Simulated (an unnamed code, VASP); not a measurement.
# Te2Mo (2H-MoTe2 monolayer) in two plane-wave programs

Wanted: the spread between two codes on one cell, functional and k mesh. Of the first pair: The structure shown is the start of the unnamed-code relaxation below; VASP solves that cell, so the two are compared at the walk's first step.

Program: the unnamed code. Level of theory: plane waves, with VASP 6.6.1 beside it; PBE with D3(BJ). Results are calculated unless marked as measured.

### Step 1. Set-up

The cell holds 3 atoms: 2 Te and 1 Mo. Cell: a = 3.550 Å, b = 3.550 Å, c = 38.574 Å, α = 90.0°, β = 90.0°, γ = 120.0°. Vacuum lies along c.

### Step 2. The unnamed code: relaxation, PBE with D3(BJ)

The unnamed code runs on its PAW soft_1 files.

The two programs are compared at the cell with which this relaxation starts, whose forces are those of its first step.

input.yaml

```yaml
crystal:
  lattice:
    - [3.55, 0.0, 0.0]
    - [-1.775, 3.0743901834, 0.0]
    - [0.0, 0.0, 38.5741026309]
  atoms:
    - { symbol: Te, position: [0.3333333333, 0.6666666667, 0.4510798389] }
    - { symbol: Mo, position: [0.0, 0.0, 0.5] }
    - { symbol: Te, position: [0.3333333333, 0.6666666667, 0.5489201611] }
  periodic: [true, true, false]
kpoints:
  mp_grid: { grid: [12, 12, 1] }
hamiltonian:
  xc: pbe
  dispersion: d3bj
  pseudopotentials: { kind: paw, paw: { folder: soft_1 } }
scf:
  occupations: { method: fermi_dirac, width: 0.05 }
  convergence: { dr2_threshold: 1.0e-09 }
relax:
  f_tol: 0.004
  max_steps: 90
  cell: {}
output:
  write_potential: true
  write_density: true
  volumetric_format: npy
```

Started as:

```bash
$ dft run input.yaml --threads 2 --pin off --max-ram 3072MiB --backend cpu --events-out ev --progress --plain --runs-dir out
```

Numbers of over 12 decimals in the logs are rounded to 6 here.

The program printed:

```text
Warning: relax.cell: scf.convergence.dr2_threshold = 1e-9 eV is looser than the 1.58122847141e-10 eV advised for a relaxation that steers and ends on the stress (1e-10 eV for each atom of the cell: 3, times the square of relax.cell.stress_2d_tol = 0.05 N/m over 13.8 Å (the atoms' height at the walk's start and 5 Å past either face), 3.630e-2 GPa, over a crystal's default 0.05). What an SCF threshold leaves in a stress goes as its square root, and in the free energy as the threshold itself, and one threshold admits the most on a small cell: [figures from the program's tests cut] Set scf.convergence.dr2_threshold to 1.58122847141e-10 eV or tighter. [rest of the remark cut]
Engine: dft, aarch64-unknown-linux-gnu
Pseudopotentials: kind: paw
Pseudopotential: Te, paw, valence charge 16, recommended cutoff 420 eV (normal), soft_1/Te.paw
Pseudopotential: Mo, paw, valence charge 14, recommended cutoff 420 eV (normal), soft_1/Mo.paw
Functional definition: PBE
  parameter kappa = 0.804
  parameter beta = 0.066725
  exchange = pbe_x(kappa = kappa, mu = beta*pi^2/3)
  correlation = pbe_c(beta = beta)
Crystal: 3 atoms, lattice volume = 421.001 Å³
Basis set: ecut = 420 eV, 8151 PW (Γ), exchange–correlation on 48×48×540 points (8 copies of the dense FFT grid, shifted against one another)
Bands: 28, of which v1, the nominal top of the filled ones, is band 23 counted from 1 (22 counted from 0)
Symmetry: 12 space group operations
Space group: P-6m2 (ITA 187), of the structure as read, at distance tolerance 7.5e-5 Å
k-points: 19 of 144 (time reversal used)
Non-local potential: Te, projectors of the file, l = 0: 2, l = 1: 2, l = 2: 2, l = 3: 1
Non-local potential: Mo, projectors of the file, l = 0: 3, l = 1: 2, l = 2: 2, l = 3: 1
PAW form: soft (Blöchl's): semilocal exchange-correlation on the pseudo side does not see the compensation charge
PAW one-centre angular grid: Te, 590 points (default); XC on 64 Gauss nodes
PAW one-centre angular grid: Mo, 590 points (default); XC on 64 Gauss nodes
Initial density: superposition of atomic densities (neutral atoms: chi_scale 0, normalization atom)
Initial wavefunctions: pseudopotential atomic-orbital guess
Functional: x = pbe(κ = 0.804, μ = 0.219515), c = pbe(β = 0.066725)
SCF iter   1: F=—  HF=-18918.769937 eV  |F-HF|=—  |Δ(HF+E_count)|=         —  Δρ=2.22e-2  dr2=3.02e0  ethr=3.10e-3  ⟨swp⟩=18.3  Hψ=4279  notcnv=0
preconditioner: auto → Resta (q_TF=auto, 1.886 Å⁻¹)  ε∞=2.1  [insulator: Δε(μ)=1.127 eV  Ē_g=7.372 eV  σ=0.050 eV  W_gap=1.00  n_scr=22 (ndim 8)  ℏωp=7.7 eV  f_vac=0.785  D(μ)=0.00/eV (n_scr^D=0)  ε∞_Penn≈2.1  vacuum switching on, ρ_ref=3.9e-3 e/Å³]
SCF iter   2: F=—  HF=-18918.601129 eV  |F-HF|=—  |Δ(HF+E_count)|=   1.69e-1  Δρ=1.86e-2  dr2=5.48e0  ethr=3.10e-3  ⟨swp⟩=4.1  Hψ=1484  notcnv=0  defer=2
SCF iter   3: F=—  HF=-18918.138517 eV  |F-HF|=—  |Δ(HF+E_count)|=   4.63e-1  Δρ=1.00e-2  dr2=8.00e-1  ethr=3.10e-3  ⟨swp⟩=4.5  Hψ=1101  notcnv=0  defer=2
SCF iter   4: F=—  HF=-18918.043166 eV  |F-HF|=—  |Δ(HF+E_count)|=   9.54e-2  Δρ=3.53e-3  dr2=6.02e-2  ethr=1.74e-3  ⟨swp⟩=2.8  Hψ=952  notcnv=0  defer=2
SCF iter   5: F=—  HF=-18918.033639 eV  |F-HF|=—  |Δ(HF+E_count)|=   9.53e-3  Δρ=5.26e-4  dr2=7.48e-4  ethr=1.31e-4  ⟨swp⟩=3.1  Hψ=902  notcnv=0  defer=2
SCF iter   6: F=—  HF=-18918.033698 eV  |F-HF|=—  |Δ(HF+E_count)|=   5.85e-5  Δρ=1.14e-4  dr2=4.99e-5  ethr=1.63e-6  ⟨swp⟩=3.9  Hψ=1254  notcnv=0  defer=2
SCF iter   7: F=—  HF=-18918.033714 eV  |F-HF|=—  |Δ(HF+E_count)|=   1.62e-5  Δρ=2.17e-5  dr2=3.61e-6  ethr=1.08e-7  ⟨swp⟩=2.9  Hψ=896  notcnv=0  defer=2
SCF iter   8: F=—  HF=-18918.033732 eV  |F-HF|=—  |Δ(HF+E_count)|=   1.82e-5  Δρ=5.05e-6  dr2=1.66e-7  ethr=7.85e-9  ⟨swp⟩=3.7  Hψ=1094  notcnv=0  defer=2
SCF iter   9: F=—  HF=-18918.033732 eV  |F-HF|=—  |Δ(HF+E_count)|=   4.08e-8  Δρ=6.91e-7  dr2=2.33e-9  ethr=3.61e-10  ⟨swp⟩=3.8  Hψ=1051  notcnv=0  defer=2
SCF iter  10: F=-18918.033732 eV  HF=-18918.033732 eV  |F-HF|=7.28e-12  |Δ(HF+E_count)|=   2.94e-9  Δρ=1.22e-7  dr2=5.58e-11  ethr=2.17e-12  ⟨swp⟩=13.2  Hψ=4251  notcnv=0
SCF 1 converged in 10 iterations: F = -18918.033732 eV  dr2 = 5.58e-11
  greatest PAW one-centre occupation: 0.999 electrons in one spin orbital (limit 2), on the Mo atom at site 1 (counted from 0), in its partial waves of l = 0
[...]
iter 1 solved again at ethr=4.87e-6 eV; its pass at ethr=3.10e-3 eV (dr2=2.24e-3 eV) is discarded
SCF iter   1: F=—  HF=-18918.142363 eV  |F-HF|=—  |Δ(HF+E_count)|=         —  Δρ=4.95e-4  dr2=2.29e-3  ethr=4.87e-6  ⟨swp⟩=4.1  Hψ=3961  notcnv=0
preconditioner: auto → Resta (q_TF=auto, 1.895 Å⁻¹)  ε∞=2.1  [insulator: Δε(μ)=1.184 eV  Ē_g=7.281 eV  σ=0.050 eV  W_gap=1.00  n_scr=22 (ndim 8)  ℏωp=7.8 eV  f_vac=0.793  D(μ)=0.00/eV (n_scr^D=0)  ε∞_Penn≈2.1  vacuum switching on, ρ_ref=3.8e-3 e/Å³]
SCF iter   2: F=—  HF=-18918.142781 eV  |F-HF|=—  |Δ(HF+E_count)|=   4.18e-4  Δρ=6.59e-4  dr2=6.23e-3  ethr=4.87e-6  ⟨swp⟩=3.1  Hψ=748  notcnv=0  recentre
SCF iter   3: F=—  HF=-18918.142133 eV  |F-HF|=—  |Δ(HF+E_count)|=   6.48e-4  Δρ=2.08e-4  dr2=2.20e-4  ethr=4.87e-6  ⟨swp⟩=2.9  Hψ=794  notcnv=0
SCF iter   4: F=—  HF=-18918.142109 eV  |F-HF|=—  |Δ(HF+E_count)|=   2.43e-5  Δρ=2.86e-5  dr2=5.43e-6  ethr=4.78e-7  ⟨swp⟩=3.4  Hψ=893  notcnv=0
SCF iter   5: F=—  HF=-18918.142115 eV  |F-HF|=—  |Δ(HF+E_count)|=   5.93e-6  Δρ=8.67e-6  dr2=5.75e-7  ethr=1.18e-8  ⟨swp⟩=4.1  Hψ=1230  notcnv=0
SCF iter   6: F=—  HF=-18918.142131 eV  |F-HF|=—  |Δ(HF+E_count)|=   1.63e-5  Δρ=2.16e-6  dr2=4.52e-8  ethr=1.25e-9  ⟨swp⟩=2.2  Hψ=705  notcnv=0
SCF iter   7: F=-18918.142131 eV  HF=-18918.142131 eV  |F-HF|=6.04e-10  |Δ(HF+E_count)|=   1.40e-9  Δρ=3.73e-7  dr2=7.38e-10  ethr=2.17e-12  ⟨swp⟩=12.5  Hψ=5272  notcnv=0
SCF 4 converged in 7 iterations: F = -18918.142131 eV  dr2 = 7.38e-10
relax step   4: F+E_penalty+E_count = -18918.14213140 eV  Δ(F+E_penalty+E_count) = -2.630e-3 eV  max|allowed force component| = 2.445e-2 eV/Å  Δτ_max = 0.0130 Å  P = +0.078 N/m  Ω = 409.995 Å³  energy of the carried Pulay correction = +3.747e-4 eV  fix = [c, alpha, beta]  reactions: c +0.000 N/m  (7 SCF iters, accepted)
[...]
relax step   5: F+E_penalty+E_count = -18918.14217361 eV  Δ(F+E_penalty+E_count) = -4.221e-5 eV  max|allowed force component| = 1.330e-3 eV/Å  Δτ_max = 0.0016 Å  P = +0.003 N/m  Ω = 410.169 Å³  energy of the carried Pulay correction = +3.686e-4 eV  fix = [c, alpha, beta]  reactions: c +0.000 N/m  (6 SCF iters, accepted)
[...]
relax step   6: F+E_penalty+E_count = -18918.14178420 eV  Δ(F+E_penalty+E_count) = +3.894e-4 eV  max|allowed force component| = 1.189e-3 eV/Å  Δτ_max = 0.0000 Å  P = +0.004 N/m  Ω = 410.169 Å³  fix = [c, alpha, beta]  reactions: c +0.000 N/m  stress off target by 4.20e-3 N/m on what of the cell is left free  SCF on the basis re-selected at this cell (its energy is not comparable with the rows above)  (6 SCF iters)
basis re-selected at this cell: Δ(F+E_penalty+E_count) = +3.894e-4 eV, ΔP = +0.001 N/m vs the last step (what re-selecting the basis moved, of the pressure what is left beyond the Pulay correction that the steps carried, after the strain that the cell walked since its last selection, with what the two solves' SCF thresholds leave and, on support functions, any second-order correction that the steps lacked; it is no m [...]
SCF converged after 6 iterations
Free energy (F): -18918.141784 eV
Harris-Foulkes:  -18918.141784 eV  (|F-HF|=2.55e-11)
Internal energy: -18918.141784 eV  (E = F + TS)
E sigma→0 (E₀):  -18918.141784 eV
Entropy (-TS):   -0.000001 eV (-0.000 meV/atom)
Fermi energy:    -4.247020 eV
--- Per-component energies (eV) ---
  E_band       = -1359.723301
  E_kinetic    = 767.810920
  E_local      = -144398.257803  (includes V_loc(G=0)·N_el)
  E_nonlocal   = 282.605009
  E_hartree    = 71683.090585
  E_xc         = -420.925781
  E_vxc        = -423.340734  (∫ρ·V_xc dr)
  E_paw        = -12556.336133  (= ΣΔE_a)
  E_vpaw       = -954.720108  (= ΣTr[D̂ρ^β])
  E_aug_tail   = 0.000233  (compensation charges beyond the density's cutoff)
  E_ewald      = 65725.072753
  E_disp       = -1.201566  (pairwise vdW)
  E_smearing   = -0.000001  (= −TS)
  E_closure    = 0.000000  (closes the sum)
  Σ components = -18918.141784   (vs F -18918.141784, Δ=0.00e0)
--- Forces (eV/Å), atoms counted from 1 ---
  atom   1  Te     0.00000000    -0.00000000     0.00118936
  atom   2  Mo     0.00000000     0.00000000     0.00000000
  atom   3  Te     0.00000000    -0.00000000    -0.00118936
  max |Σ_I F_I| component: 5.42e-18 eV/Å
--- 2D stress c σ (N/m, compression-positive) ---
        0.004199       0.000000      -0.000000
       -0.000000       0.004199      -0.000000
       -0.000000      -0.000000       0.000000
  P = ½ c Tr σ = 0.0042 N/m
--- Band table (eV; the first three rows and the last of 19) ---
  k-point 0: bands = [... 19 lower, -6.4209, -5.6441, -5.6441, -5.4059, -1.6261, -1.6261, -1.3525, -1.3525, ... 1 higher]
  k-point 1: bands = [... 19 lower, -6.3388, -5.7742, -5.5865, -5.4060, -2.0418, -1.9420, -1.5687, -1.5486, ... 1 higher]
  k-point 2: bands = [... 19 lower, -6.1066, -6.0942, -5.6715, -5.4636, -2.8421, -2.5849, -2.0640, -1.3825, ... 1 higher]
  k-point 18: bands = [... 19 lower, -7.8607, -7.7541, -6.6288, -4.8249, -3.6357, -3.0120, -2.2218, -0.6645, ... 1 higher]
  the weakly bound empty levels are not read free of the cell's end (no_gap_told)
--- Relaxed structure (5 steps of the walk, 4 accepted, 1 SCFs on fresh bases) ---
  F+E_penalty+E_count = -18918.14178420 eV   max|allowed force component| = 1.189e-3 eV/Å   (the final SCF, on the basis selected at the relaxed cell)
  cell:  # Å, volume = 410.1691 Å³
    - [3.504033, 0.0, 0]
    - [-1.752017, 3.034582, 0]
    - [0, 0, 38.5741026309]
  atoms:
    - { symbol: Te, position: [0.333333, 0.666667, 0.452897] }
    - { symbol: Mo, position: [0, -2.8783559898885975e-17, 0.5] }
    - { symbol: Te, position: [0.333333, 0.666667, 0.547103] }
```

Run time: 74 s. Hardware: 2 threads of Arm Neoverse V1, shared host; peak memory 0.64 GiB.

Reading the cycles: dr2 is the Hartree energy of the density residual (eV), the measure of convergence; HF is the Harris–Foulkes estimate of the energy, which meets the free energy F at convergence.

### Step 3. VASP: single point, PBE with D3(BJ), start cell, pair 1

The same cell, functional, mesh and smearing now go to VASP, with its own data sets.

Lines of VASP's logs that name or quote its potential files are left out.

INCAR

```
SYSTEM = Te2Mo
PREC = Accurate
ENCUT = 400
EDIFF = 1E-06
NELM = 120
ISMEAR = -1
SIGMA = 0.05
LREAL = .FALSE.
ALGO = Normal
GGA = PE
IVDW = 12
NBANDS = 19
LASPH = .TRUE.
LORBIT = 11
LWAVE = .FALSE.
LCHARG = .FALSE.
ISIF = 2
LDIPOL = .TRUE.
IDIPOL = 3
DIPOL = 0.5 0.5 0.5
LVHAR = .TRUE.
GGA_COMPAT = .FALSE.
EFERMI = MIDGAP
NELMDL = -8
```

POSCAR

```
Te2Mo
1.0
    3.5500000000      0.0000000000      0.0000000000
   -1.7750000000      3.0743900000      0.0000000000
    0.0000000000      0.0000000000     38.5741030000
Te Mo
2 1
Direct
    0.3333333333      0.6666666667      0.4510798216
    0.3333333333      0.6666666667      0.5489201524
    0.0000000000      0.0000000000      0.4999999870
```

KPOINTS

```
Automatic mesh
0
Gamma
12 12 1
0 0 0
```

Potentials, in the order of the species: Te and Mo_sv (PBE family, release 64).

Started as:

```bash
$ mpirun -np 1 vasp_std
```

The program printed:

```text
[banner, memory and clock lines left out]
running    1 mpi-ranks, on    1 nodes
 distrk:  each k-point on    1 cores,    1 groups
 distr:  one band on    1 cores,    1 groups

 POSCAR found type information on POSCAR TeMo
 POSCAR found :  2 types and       3 ions
 LDA part: xc-table for (Slater+PW92), standard interpolation
 POSCAR, INCAR and KPOINTS ok, starting setup
 FFT: planning ... GRIDC
 FFT: planning ... GRID_SOFT
 FFT: planning ... GRID
 WAVECAR not read
 entering main loop
       N       E                     dE             d eps       ncg     rms          rms(c)
DAV:   1     0.121083268687E+03    0.12108E+03   -0.10650E+04  1026   0.780E+02
DAV:   2    -0.748342833066E+01   -0.12857E+03   -0.12540E+03  1070   0.167E+02
DAV:   3    -0.184613125439E+02   -0.10978E+02   -0.10891E+02  1062   0.447E+01
DAV:   4    -0.186964002769E+02   -0.23509E+00   -0.23367E+00  1035   0.674E+00
DAV:   5    -0.186990255882E+02   -0.26253E-02   -0.26234E-02   941   0.803E-01
DAV:   6    -0.186990980909E+02   -0.72503E-04   -0.72502E-04  1057   0.110E-01
DAV:   7    -0.186990988137E+02   -0.72270E-06   -0.72272E-06   966   0.111E-02
DAV:   8    -0.186990988292E+02   -0.15576E-07   -0.15507E-07   812   0.147E-03    0.134E+01
DAV:   9    -0.183436767138E+02    0.35542E+00   -0.63403E+00   742   0.134E+01    0.607E+00
DAV:  10    -0.183529544740E+02   -0.92778E-02   -0.74227E+00   761   0.124E+01    0.481E+00
DAV:  11    -0.179545608855E+02    0.39839E+00   -0.19129E+00   743   0.674E+00    0.134E+00
DAV:  12    -0.179599746198E+02   -0.54137E-02   -0.15151E-01   880   0.205E+00    0.901E-01
DAV:  13    -0.179504147759E+02    0.95598E-02   -0.44797E-02   810   0.114E+00    0.247E-01
DAV:  14    -0.179500652693E+02    0.34951E-03   -0.15966E-03   955   0.234E-01    0.913E-02
[...]
DAV:  20    -0.179501725583E+02   -0.67647E-04   -0.44706E-06   819   0.693E-03    0.378E-03
DAV:  21    -0.179502076689E+02   -0.35111E-04   -0.64448E-07   743   0.247E-03    0.102E-03
DAV:  22    -0.179502266847E+02   -0.19016E-04   -0.61112E-07   729   0.175E-03    0.102E-03
DAV:  23    -0.179502400068E+02   -0.13322E-04   -0.39078E-07   710   0.155E-03    0.417E-04
DAV:  24    -0.179502455611E+02   -0.55543E-05   -0.11289E-07   603   0.888E-04    0.505E-04
DAV:  25    -0.179502470430E+02   -0.14818E-05   -0.11001E-08   488   0.423E-04    0.221E-04
DAV:  26    -0.179502485520E+02   -0.15090E-05   -0.36343E-08   521   0.524E-04    0.219E-04
DAV:  27    -0.179502487717E+02   -0.21974E-06   -0.18632E-09   472   0.220E-04
   1 F= -.19101733E+02 E0= -.19101732E+02  d E =-.274539E-05
```

[end of part 1 of 2]

[Lines on the potential files, build, host, timing and source positions are cut from VASP's logs without a mark.]

[Logs are printed without paths, hosts, clocks, repeated set-up lines and the standing remarks that a program may print on its own settings, such as how far it seeks lower states.]

[Hosts, paths, dates, database ids (printed as entryN), source tags and the programs' standing remarks are cut or masked in the printed files.]

[VASP runs that did not converge can be left out without a line of their own.]
